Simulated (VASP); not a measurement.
Computed with PBE GGA, VASP's PBE PAW potentials (set 64) (plane waves; VASP 6.6.1).

Input for VASP

**POSCAR**
```
HfO2
3.4267820
  0.0000000000   0.7071068425   0.7071068425
  0.7071068425   0.0000000000   0.7071068425
  0.7071068425   0.7071068425   0.0000000000
Hf O
1 2
Cart
  0.0000000000   0.0000000000   0.0000000000
  1.0606602638   1.0606602638   1.0606602638
  0.3535534213   0.3535534213   0.3535534213
```

INCAR:
```
# general
SYSTEM  = HfO2
PREC    = Accurate
ENCUT   = 400   # plane-wave cut-off (eV)
LREAL   = .FALSE.
LASPH   = .TRUE.

# electronic loop
EDIFF   = 1E-6   # SCF stop (eV)
NELM    = 100   # most electronic steps
ALGO    = Normal   # blocked Davidson
LMAXMIX = 6   # l cut-off of mixed one-centre charges

# smearing
ISMEAR  = 0   # Gaussian
SIGMA   = 0.01

# functional
GGA     = PE

# ions
ISIF    = 2

# output
LWAVE   = .FALSE.
LCHARG  = .FALSE.
```

File KPOINTS:
```
kpoints
0
G
12 12 12
```

POTCAR, in this order: Hf_pv O (PBE.64 set). Program: vasp_std.

Output of the run:

File OUTCAR:
```
 ion  position               nearest neighbor table
   1  0.000  0.000  0.000-   2 2.10   2 2.10   2 2.10   2 2.10   3 2.10   3 2.10   3 2.10   3 2.10
  LATTYP: Found a face centered cubic cell.
 ALAT       =     4.8462020000
 Subroutine PRICEL returns:
 Original cell was already a primitive cell.
 Subroutine GETGRP returns: Found 48 space group operations
The static configuration has the point symmetry O_h .
The dynamic configuration has the point symmetry O_h .
 Subroutine INISYM returns: Found 48 space group operations
 Subroutine IBZKPT returns following result:
 Found     72 irreducible k-points:

 Following reciprocal coordinates:
            Coordinates               Weight
  0.000000  0.000000  0.000000      1.000000
  0.083333  0.000000  0.000000      8.000000
  0.166667  0.000000  0.000000      8.000000
  0.250000  0.000000  0.000000      8.000000
  0.333333  0.000000  0.000000      8.000000
  0.416667  0.000000  0.000000      8.000000
  0.500000  0.000000  0.000000      4.000000
  0.083333  0.083333  0.000000      6.000000
  0.166667  0.083333  0.000000     24.000000
  0.250000  0.083333  0.000000     24.000000
  0.333333  0.083333  0.000000     24.000000
  0.416667  0.083333  0.000000     24.000000
  0.500000  0.083333  0.000000     24.000000
 -0.416667  0.083333  0.000000     24.000000
 -0.333333  0.083333  0.000000     24.000000
 -0.250000  0.083333  0.000000     24.000000
 -0.166667  0.083333  0.000000     24.000000
 -0.083333  0.083333  0.000000     12.000000
  0.166667  0.166667  0.000000      6.000000
  0.250000  0.166667  0.000000     24.000000
  0.333333  0.166667  0.000000     24.000000
  0.416667  0.166667  0.000000     24.000000
  0.500000  0.166667  0.000000     24.000000
 -0.416667  0.166667  0.000000     24.000000
 -0.333333  0.166667  0.000000     24.000000
 -0.250000  0.166667  0.000000     24.000000
 -0.166667  0.166667  0.000000     12.000000
  0.250000  0.250000  0.000000      6.000000
  0.333333  0.250000  0.000000     24.000000
  0.416667  0.250000  0.000000     24.000000
  0.500000  0.250000  0.000000     24.000000
 -0.416667  0.250000  0.000000     24.000000
 -0.333333  0.250000  0.000000     24.000000
 -0.250000  0.250000  0.000000     12.000000
  0.333333  0.333333  0.000000      6.000000
  0.416667  0.333333  0.000000     24.000000
  0.500000  0.333333  0.000000     24.000000
 -0.416667  0.333333  0.000000     24.000000
 -0.333333  0.333333  0.000000     12.000000
  0.416667  0.416667  0.000000      6.000000
   k-points           NKPTS =     72   k-points in BZ     NKDIM =     72   number of bands    NBANDS=     15
   number of dos      NEDOS =    301   number of ions     NIONS =      3
   total plane-waves  NPLWV =  13824
   dimension x,y,z NGX =    24 NGY =   24 NGZ =   24
   dimension x,y,z NGXF=    48 NGYF=   48 NGZF=   48
   ions per type =               1   2
   PREC   = accura    normal or accurate (medium, high low for compatibility)
   ISTART =      0    job   : 0-new  1-cont  2-samecut
   ICHARG =      2    charge: 1-file 2-atom 10-const
   ISPIN  =      1    spin polarized calculation?
   LNONCOLLINEAR =      F non collinear calculations
   LSORBIT =      F    spin-orbit coupling
   INIWAV =      1    electr: 0-lowe 1-rand  2-diag
   ENCUT  =  400.0 eV  29.40 Ry    5.42 a.u.   5.59  5.59  5.59*2*pi/ulx,y,z
   NELM   =    100;   NELMIN=  2; NELMDL= -5     # of ELM steps
   EDIFF  = 0.1E-05   stopping-criterion for ELM
   LREAL  =      F    real-space projection
   NLSPLINE    = F    spline interpolate recip. space projectors
   LMAXMIX     =    6 max onsite mixed and CHGCAR
   VOSKOWN=      0    Vosko Wilk Nusair interpolation
...
```

### OSZICAR
```
       N       E                     dE             d eps       ncg     rms          rms(c)
DAV:   1     0.843831927246E+02    0.84383E+02   -0.11441E+04  2160   0.120E+03
DAV:   2    -0.325389863446E+02   -0.11692E+03   -0.11334E+03  2741   0.293E+02
DAV:   3    -0.352583834548E+02   -0.27194E+01   -0.27177E+01  2671   0.458E+01
DAV:   4    -0.352702992785E+02   -0.11916E-01   -0.11915E-01  2839   0.330E+00
DAV:   5    -0.352703902426E+02   -0.90964E-04   -0.90963E-04  2622   0.250E-01    0.650E+01
DAV:   6    -0.298197312365E+02    0.54507E+01   -0.25576E+01  2377   0.390E+01    0.529E+01
DAV:   7    -0.297612796864E+02    0.58452E-01   -0.65406E-01  2832   0.741E+00    0.308E+01
DAV:   8    -0.297493392477E+02    0.11940E-01   -0.87688E-02  2818   0.322E+00    0.459E+00
DAV:   9    -0.297445765085E+02    0.47627E-02   -0.22291E-02  2790   0.121E+00    0.144E+00
DAV:  10    -0.297446017636E+02   -0.25255E-04   -0.28316E-03  2503   0.444E-01    0.214E-01
DAV:  11    -0.297445951088E+02    0.66547E-05   -0.18781E-04  2559   0.123E-01    0.175E-01
DAV:  12    -0.297445991760E+02   -0.40672E-05   -0.32200E-05  2790   0.449E-02    0.453E-02
DAV:  13    -0.297445999076E+02   -0.73162E-06   -0.14572E-06  2537   0.104E-02
   1 F= -.29744600E+02 E0= -.29744600E+02  d E =-.858812-101
```

### OUTCAR
```
------------------------ aborting loop because EDIFF is reached ----------------------------------------
  FORCE on cell =-STRESS in cart. coord.  units (eV):
  Direction    XX          YY          ZZ          XY          YZ          ZX
  --------------------------------------------------------------------------------------
  Total        6.9660357      6.9660357      6.9660357      0.0000000     -0.0000000      0.0000000
  in kB      392.2398635    392.2398635    392.2398635      0.0000000     -0.0000000      0.0000000
  external PRESSURE =     392.2398635 kB  Pullay stress =       0.0000000 kB
  volume of cell :       28.45
      direct lattice vectors                 reciprocal lattice vectors
     0.000000000  2.423101000  2.423101000    -0.206347156  0.206347156  0.206347156
     2.423101000  0.000000000  2.423101000     0.206347156 -0.206347156  0.206347156
     2.423101000  2.423101000  0.000000000     0.206347156  0.206347156 -0.206347156
 POSITION                                       TOTAL-FORCE (eV/Angst)
 -----------------------------------------------------------------------------------
      0.00000      0.00000      0.00000        -0.000000     -0.000000     -0.000000
      3.63465      3.63465      3.63465        -0.000000     -0.000000     -0.000000
      1.21155      1.21155      1.21155         0.000000      0.000000      0.000000
 -----------------------------------------------------------------------------------
    total drift:                               -0.000000      0.000000      0.000000
  FREE ENERGIE OF THE ION-ELECTRON SYSTEM (eV)
  ---------------------------------------------------
  free  energy   TOTEN  =       -29.7445999076 eV

  energy  without entropy=      -29.7445999076  energy(sigma->0) =      -29.74459991
```
(Selected blocks of OUTCAR.)

OUTCAR:
```
 val. band max:        5.4956528697   @ k =   0.5000   0.5000   0.0000

 cond. band min:       9.6710896825   @ k =   0.5000   0.5000   0.0000


 Fermi energy:         5.6443739700

 k-point     1 :       0.0000    0.0000    0.0000
  band No.  band energies     occupation
      1     -23.5818      2.00000
      2     -23.5818      2.00000
      3     -23.5818      2.00000
      4     -14.1221      2.00000
      5     -10.3806      2.00000
      6      -0.7440      2.00000
      7      -0.7440      2.00000
      8      -0.7440      2.00000
      9       4.8181      2.00000
     10       4.8181      2.00000
     11       4.8181      2.00000
     12       9.6863      0.00000
     13       9.6863      0.00000
     14      12.4314      0.00000
     15      17.7428      0.00000

 k-point     2 :       0.0833    0.0000    0.0000
  band No.  band energies     occupation
      1     -23.6429      2.00000
      2     -23.5878      2.00000
      3     -23.5878      2.00000
      4     -13.9856      2.00000
      5     -10.4927      2.00000
      6      -0.6624      2.00000
      7      -0.6624      2.00000
      8      -0.4943      2.00000
      9       4.6008      2.00000
     10       4.6525      2.00000
     11       4.6525      2.00000
     12       9.8743      0.00000
     13       9.8743      0.00000
     14      12.7217      0.00000
     15      17.2628      0.00000

 k-point     3 :       0.1667    0.0000    0.0000
  band No.  band energies     occupation
      1     -23.8033      2.00000
      2     -23.6043      2.00000
      3     -23.6043      2.00000
      4     -13.6236      2.00000
      5     -10.7594      2.00000
      6      -0.4372      2.00000
      7      -0.4372      2.00000
      8       0.1688      2.00000
      9       4.0663      2.00000
     10       4.2733      2.00000
     11       4.2733      2.00000
     12      10.2856      0.00000
     13      10.2856      0.00000
     14      13.3056      0.00000
     15      16.4186      0.00000
...
```

At this cut-off the stress carries a Pulay error, which pulls relaxed volumes low. Unless said otherwise, spin-orbit coupling is left out, though it shifts the bands of the heavy elements here.

The structure comes from a computed database's HfO2 entry; how it stands against other phases isn't given here. The cell was not relaxed at this level, and its volume differs by -5.9 % from the start's.
